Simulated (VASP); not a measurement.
# Zn3CdS4 (Pmm2) in VASP: single point with PBE

Aim: the single point of Zn3CdS4 with PBE.

Program: VASP 6.6.1. These are calculated values, not measurements. Logs are shortened: lines on timing, memory, paths and dates and some standing lists are left out, and cuts for length are marked.

## 1. The cell of the first run

It takes space group Pmm2 (No. 25, orthorhombic). Conventional cell: a = 3.958 Å, b = 7.952 Å, c = 5.628 Å, α = 90.00°, β = 90.00°, γ = 90.00°. Zn (site symmetry m) has 4 S at 2.39 to 2.40 Å within 3.2 Å. Zn (site symmetry mm2) has 4 S at 2.38 to 2.41 Å within 3.1 Å. Cd (site symmetry mm2) has 4 S at 2.55 to 2.57 Å within 3.4 Å. S (site symmetry mm2) has 2 Zn at 2.39 Å and 2 Cd at 2.55 Å within 3.2 Å. S (site symmetry m) has 3 Zn at 2.38 to 2.39 Å and 1 Cd at 2.57 Å within 3.1 Å. S (site symmetry mm2) has 4 Zn at 2.40 to 2.41 Å within 3.2 Å.

## 2. Single point, PBE (22.14 Å³/atom)

The input, INCAR:

```
PREC     = Accurate       # precision mode
ENCUT    = 500            # plane-wave cutoff, eV
EDIFF    = 1E-6           # SCF threshold, eV
ISMEAR   = 0              # smearing method
SIGMA    = 0.02           # smearing width, eV
LREAL    = False          # projectors in reciprocal space
LASPH    = True           # aspherical terms in the spheres
NELM     = 120            # most SCF steps
ALGO     = Normal         # electronic algorithm
ISIF     = 2              # what is computed and relaxed
LWAVE    = False          # write WAVECAR
LCHARG   = False          # write CHGCAR
GGA      = PE             # functional
NBANDS   = 46             # bands
GGA_COMPAT= False
```

The input, KPOINTS:

```
regular mesh
0
Gamma
  8 4 6
```

The input, POSCAR:

```
Zn3CdS4
1.0
    3.9581500561      0.0000000000      0.0000000000
    0.0000000000      7.9524570066      0.0000000000
    0.0000000000      0.0000000000      5.6275061703
Zn Cd S
3 1 4
Direct
    0.5000000000      0.2592353521      0.4996529661
    0.0000000000      0.5000000000      0.9984366286
    0.5000000000      0.7407646479      0.4996529661
    0.0000000000      0.0000000000      0.9987644477
    0.5000000000      0.0000000000      0.2857167033
    0.0000000000      0.2647823469      0.7381103350
    0.5000000000      0.5000000000      0.2415556184
    0.0000000000      0.7352176531      0.7381103350
```

Potentials or basis: VASP PAW PBE potentials, release 64 (Zn, Cd, S).

Command:

```sh
$ cat potpaw_PBE.64/Zn/POTCAR potpaw_PBE.64/Cd/POTCAR potpaw_PBE.64/S/POTCAR > POTCAR
$ mpirun -np 1 vasp_std > vasp.out
```

OUTCAR:

```text
PREC = Accurate
   ENCUT = 500
   EDIFF = 1E-6
   ISMEAR = 0
   LREAL = False
   LASPH = True
   NELM = 120
   ISIF = 2
   GGA = PE

 ion  position               nearest neighbor table
   1  0.500  0.259  0.500-   5 2.39   6 2.39   6 2.39   7 2.40
   2  0.000  0.500  0.998-   6 2.38   8 2.38   7 2.41   7 2.41
   3  0.500  0.741  0.500-   5 2.39   8 2.39   8 2.39   7 2.40
   4  0.000  0.000  0.999-   5 2.55   5 2.55   8 2.57   6 2.57
   5  0.500  0.000  0.286-   1 2.39   3 2.39   4 2.55   4 2.55
   6  0.000  0.265  0.738-   2 2.38   1 2.39   1 2.39   4 2.57
   7  0.500  0.500  0.242-   1 2.40   3 2.40   2 2.41   2 2.41
   8  0.000  0.735  0.738-   2 2.38   3 2.39   3 2.39   4 2.57

  LATTYP: Found a simple orthorhombic cell.
 ALAT       =     3.9581500561
 B/A-ratio  =     1.4217515987
 C/A-ratio  =     2.0091347963

  Lattice vectors:

 A1 = (  -3.9581500561,   0.0000000000,   0.0000000000)
 A2 = (   0.0000000000,   0.0000000000,   5.6275061703)
 A3 = (   0.0000000000,   7.9524570066,   0.0000000000)

Analysis of symmetry for initial positions (statically):
=====================================================================
 Subroutine PRICEL returns:
 Original cell was already a primitive cell.

 Routine SETGRP: Setting up the symmetry group for a
 simple orthorhombic supercell.

 Subroutine GETGRP returns: Found  4 space group operations
 (whereof  4 operations were pure point group operations)
 out of a pool of  8 trial point group operations.

The static configuration has the point symmetry C_2v.

Analysis of symmetry for dynamics (positions and initial velocities):
=====================================================================
 Subroutine PRICEL returns:
 Original cell was already a primitive cell.

 Routine SETGRP: Setting up the symmetry group for a
 simple orthorhombic supercell.

 Subroutine GETGRP returns: Found  4 space group operations
 (whereof  4 operations were pure point group operations)
 out of a pool of  8 trial point group operations.

The dynamic configuration has the point symmetry C_2v.

 Subroutine INISYM returns: Found  4 space group operations
 (whereof  4 operations are pure point group operations),
 and found     1 'primitive' translations

----------------------------------------------------------------------------------------

                                     Primitive cell

  volume of cell :     177.1371

  direct lattice vectors                    reciprocal lattice vectors
     3.958150056  0.000000000  0.000000000     0.252643277  0.000000000  0.000000000
     0.000000000  7.952457007  0.000000000     0.000000000  0.125747300  0.000000000
     0.000000000  0.000000000  5.627506170     0.000000000  0.000000000  0.177698606

  length of vectors
     3.958150056  7.952457007  5.627506170     0.252643277  0.125747300  0.177698606

  position of ions in fractional coordinates (direct lattice)
     0.500000000  0.259235352  0.499652966
     0.000000000  0.500000000  0.998436629
     0.500000000  0.740764648  0.499652966
     0.000000000  0.000000000  0.998764448
     0.500000000  0.000000000  0.285716703
     0.000000000  0.264782347  0.738110335
     0.500000000  0.500000000  0.241555618
     0.000000000  0.735217653  0.738110335

  ion indices of the primitive-cell ions
   primitive index   ion index
                 1           1
                 2           2
                 3           3
                 4           4
                 5           5
                 6           6
                 7           7
                 8           8

----------------------------------------------------------------------------------------

 KPOINTS: regular mesh

Automatic generation of k-mesh.
 Grid dimensions read from file:
 generate k-points for:    8    4    6

 Generating k-lattice:

  Cartesian coordinates                     Fractional coordinates (reciprocal lattice)
     0.031580410  0.000000000  0.000000000     0.125000000  0.000000000  0.000000000
     0.000000000  0.031436825  0.000000000     0.000000000  0.250000000  0.000000000
     0.000000000  0.000000000  0.029616434     0.000000000  0.000000000  0.166666667

  Length of vectors
     0.031580410  0.031436825  0.029616434

  Shift w.r.t. Gamma in fractional coordinates (k-lattice)
     0.000000000  0.000000000  0.000000000

 Subroutine IBZKPT returns following result:
 ===========================================

 Found     60 irreducible k-points:

 Following reciprocal coordinates:
            Coordinates               Weight
  0.000000  0.000000  0.000000      1.000000
  0.125000  0.000000  0.000000      2.000000
  0.250000  0.000000  0.000000      2.000000
  0.375000  0.000000  0.000000      2.000000
  0.500000  0.000000  0.000000      1.000000
  0.000000  0.250000  0.000000      2.000000
[... 16 lines left out ...]
  0.250000  0.250000  0.166667      8.000000
  0.375000  0.250000  0.166667      8.000000
 [... further k-points ...]
   k-points           NKPTS =     60   k-points in BZ     NKDIM =     60   number of bands    NBANDS=     46
   number of dos      NEDOS =    301   number of ions     NIONS =      8
   total plane-waves  NPLWV =  75600
   dimension x,y,z NGX =    30 NGY =   60 NGZ =   42
   dimension x,y,z NGXF=    60 NGYF=  120 NGZF=   84
   ions per type =               3   1   4
   NGX,Y,Z   is equivalent  to a cutoff of  12.60, 12.54, 12.41 a.u.
   NGXF,Y,Z  is equivalent  to a cutoff of  25.20, 25.09, 24.82 a.u.
 SYSTEM =  unknown system
   PREC   = accura    normal or accurate (medium, high low for compatibility)
   ISTART =      0    job   : 0-new  1-cont  2-samecut
   ICHARG =      2    charge: 1-file 2-atom 10-const
   ISPIN  =      1    spin polarized calculation?
   LNONCOLLINEAR =      F non collinear calculations
   LSORBIT =      F    spin-orbit coupling
   LASPH  =      T    aspherical Exc in radial PAW
   ENCUT  =  500.0 eV  36.75 Ry    6.06 a.u.   7.22 14.50 10.26*2*pi/ulx,y,z
   NELM   =    120;   NELMIN=  2; NELMDL= -5     # of ELM steps
   EDIFF  = 0.1E-05   stopping-criterion for ELM
   LREAL  =      F    real-space projection
   EDIFFG = 0.1E-04   stopping-criterion for IOM
   NSW    =      0    number of steps for IOM
   IBRION =     -1    ionic relax: 0-MD 1-quasi-New 2-CG
   NFREE  =      0    steps in history (QN), initial steepest desc. (CG)
   ISIF   =      2    stress and relaxation
   ISYM   =      2    0-nonsym 1-usesym 2-fastsym
   POTIM  = 0.5000    time-step for ionic-motion
   TEBEG  =    0.0;   TEEND  =   0.0 temperature during run
   PSTRESS=    0.0 pullay stress
   NELECT =      72.0000    total number of electrons
   NUPDOWN=      -1.0000    fix difference up-down
   EMIN   =  10.00;   EMAX   =-10.00  energy-range for DOS
   EFERMI =   0.00;   METHOD = LEGACY
   ISMEAR =     0;   SIGMA  =   0.02  broadening in eV -4-tet -1-fermi 0-gaus
   EFERMI_NEDOS =   21; number of points for ismear=-14 and -15
   IALGO  =     38    algorithm
   IMIX   =      4    mixing-type and parameters
     AMIX     =   0.40;   BMIX     =  1.00
     AMIX_MAG =   1.60;   BMIX_MAG =  1.00
  volume/ion in A,a.u.               =      22.14       149.42
  Fermi-wavevector in a.u.,A,eV,Ry     =   1.212688  2.291648 20.008899  1.470613
  Thomas-Fermi vector in A             =   2.348164
   LORBIT       =      0    0 simple, 1 ext, 2 COOP (PROOUT), +10 PAW based schemes
   GGA     = PE    functional components
   LHFCALC =     F    Hartree Fock is set to
   AEXX    =    0.0000 exact exchange contribution
   IVDW    =     0    specifies the selected vdW correction
   LEPSILON=     F    determine dielectric tensor
   LRPA    =     F    only Hartree local field effects (RPA)
 non-spin polarized calculation
 Gauss-broadening in eV      SIGMA  =   0.02
  energy-cutoff  :      500.00
  volume of cell :      177.14
 maximum number of plane-waves:      4528
 NGX is ok and might be reduce to    30
   NGX = 15   NGY = 29   NGZ = 21

 number of electron      72.0000094 magnetization

 Free energy of the ion-electron system (eV)
  ---------------------------------------------------
  ext. energy  EPLUGINS =         0.00000000
  ---------------------------------------------------
  free energy    TOTEN  =       -26.58571283 eV

  energy without entropy =      -26.58571283  energy(sigma->0) =      -26.58571283

 E-fermi :   1.5507     XC(G=0):  -9.2531

 val. band max:        1.4383039680   @ k =   0.0000   0.0000   0.0000
 cond. band min:       2.9759943551   @ k =   0.0000   0.0000   0.0000
 fundamental gap:      1.5376903872
 Fermi energy:         1.5507350712

 k-point     1 :       0.0000    0.0000    0.0000
  band No.  band energies     occupation
      1     -11.1804      2.00000
      2     -10.4964      2.00000
      3     -10.4276      2.00000
      4     -10.2184      2.00000
      5      -6.0449      2.00000
      6      -5.9960      2.00000
[... 38 lines left out ...]
     45       7.9418      0.00000
     46       8.0622      0.00000

 k-point     2 :       0.1250    0.0000    0.0000
  band No.  band energies     occupation
      1     -11.1166      2.00000
      2     -10.4593      2.00000
      3     -10.3971      2.00000
      4     -10.2197      2.00000
      5      -6.0449      2.00000
      6      -5.9638      2.00000
[... 38 lines left out ...]
     45       7.9681      0.00000
     46       8.1075      0.00000

 k-point     3 :       0.2500    0.0000    0.0000
  band No.  band energies     occupation
      1     -10.9418      2.00000
      2     -10.3665      2.00000
      3     -10.3224      2.00000
      4     -10.2393      2.00000
      5      -6.0267      2.00000
      6      -5.9264      2.00000
[... 1018 lines left out ...]
     45       8.6488      0.00000
     46       8.7766      0.00000

 k-point    24 :       0.3750    0.2500    0.1667
  band No.  band energies     occupation
      1     -10.6375      2.00000
      2     -10.3643      2.00000
      3     -10.3104      2.00000
      4     -10.2232      2.00000
      5      -5.9683      2.00000
      6      -5.9226      2.00000
[... 38 lines left out ...]
     45       8.6546      0.00000
     46       8.8648      0.00000

 [... further k-points ...]

------------------------ aborting loop because EDIFF is reached ----------------------------------------

  FORCE on cell =-STRESS in cart. coord.  units (eV):
  Direction    XX          YY          ZZ          XY          YZ          ZX
  --------------------------------------------------------------------------------------
  -------------------------------------------------------------------------------------
  Total       -1.7844516     -1.7929671     -1.7887126      0.0000000      0.0000000      0.0000000
  in kB      -16.1400840    -16.2171056    -16.1786237      0.0000000      0.0000000      0.0000000
  external PRESSURE =     -16.1786044 kB  Pullay stress =       0.0000000 kB

 VOLUME and BASIS-vectors are now :
 -----------------------------------------------------------------------------
  energy-cutoff  :      500.00
  volume of cell :      177.14
      direct lattice vectors                 reciprocal lattice vectors
     3.958150056  0.000000000  0.000000000     0.252643277  0.000000000  0.000000000
     0.000000000  7.952457007  0.000000000     0.000000000  0.125747300  0.000000000
     0.000000000  0.000000000  5.627506170     0.000000000  0.000000000  0.177698606

 POSITION                                       TOTAL-FORCE (eV/Angst)
 -----------------------------------------------------------------------------------
      1.97908      2.06156      2.81180         0.000000      0.000720     -0.001222
      0.00000      3.97623      5.61871        -0.000000      0.000000     -0.000604
      1.97908      5.89090      2.81180         0.000000     -0.000720     -0.001222
      0.00000      0.00000      5.62055        -0.000000      0.000000     -0.005050
      1.97908      0.00000      1.60787        -0.000000      0.000000      0.024698
      0.00000      2.10567      4.15372        -0.000000      0.014468     -0.009066
      1.97908      3.97623      1.35936        -0.000000      0.000000      0.001531
      0.00000      5.84679      4.15372        -0.000000     -0.014468     -0.009066
 -----------------------------------------------------------------------------------
    total drift:                                0.000000      0.000000      0.001648

  FREE ENERGIE OF THE ION-ELECTRON SYSTEM (eV)
  ---------------------------------------------------
  free  energy   TOTEN  =       -26.5857128279 eV

  energy  without entropy=      -26.5857128279  energy(sigma->0) =      -26.58571283
```

Wall time 15 min (1 thread of Intel Xeon 8259CL, shared host); peak memory 0.52 GiB.

What came out:

| Quantity | Value |
| --- | --- |
| Free energy | -26.5857 eV |
| Pressure | -1.6 GPa |
| Largest force | 0.025 eV/Å |
| Band gap on the k mesh | 1.54 eV |

Forces on the atoms (eV/Å):
```
Zn   0.000  0.001 -0.001
Zn   0.000  0.000 -0.001
Zn   0.000 -0.001 -0.001
Cd   0.000  0.000 -0.005
S    0.000  0.000  0.025
S    0.000  0.014 -0.009
S    0.000  0.000  0.002
S    0.000 -0.014 -0.009
```

Levels at points of the mesh, in eV from the valence-band top:
```csv
k point,band 32,band 33,band 34,band 35,band 36,band 37,band 38,band 39,band 40,band 41
"(0.00, 0.00, 0.00)",-0.92,-0.70,-0.08,-0.03,0.00,1.54,3.44,4.01,4.38,4.66
"(0.50, 0.00, 0.00)",-1.98,-1.88,-1.81,-0.96,-0.69,3.48,3.54,3.90,4.26,4.31
"(0.00, 0.50, 0.00)",-1.47,-0.85,-0.69,-0.30,-0.08,3.10,3.18,3.88,4.46,5.25
"(0.50, 0.50, 0.00)",-1.81,-1.80,-1.76,-1.69,-1.42,4.24,4.33,4.62,4.68,4.69
"(0.00, 0.00, 0.50)",-0.96,-0.90,-0.82,-0.76,-0.50,3.04,3.07,3.94,4.07,4.61
"(0.50, 0.00, 0.50)",-2.35,-0.92,-0.81,-0.76,-0.66,2.99,3.08,5.41,5.56,5.61
"(0.00, 0.50, 0.50)",-1.07,-1.05,-0.96,-0.86,-0.54,3.57,3.73,3.77,3.82,5.97
"(0.50, 0.50, 0.50)",-1.89,-1.33,-1.29,-1.28,-1.22,4.30,4.51,4.52,4.53,5.84
```
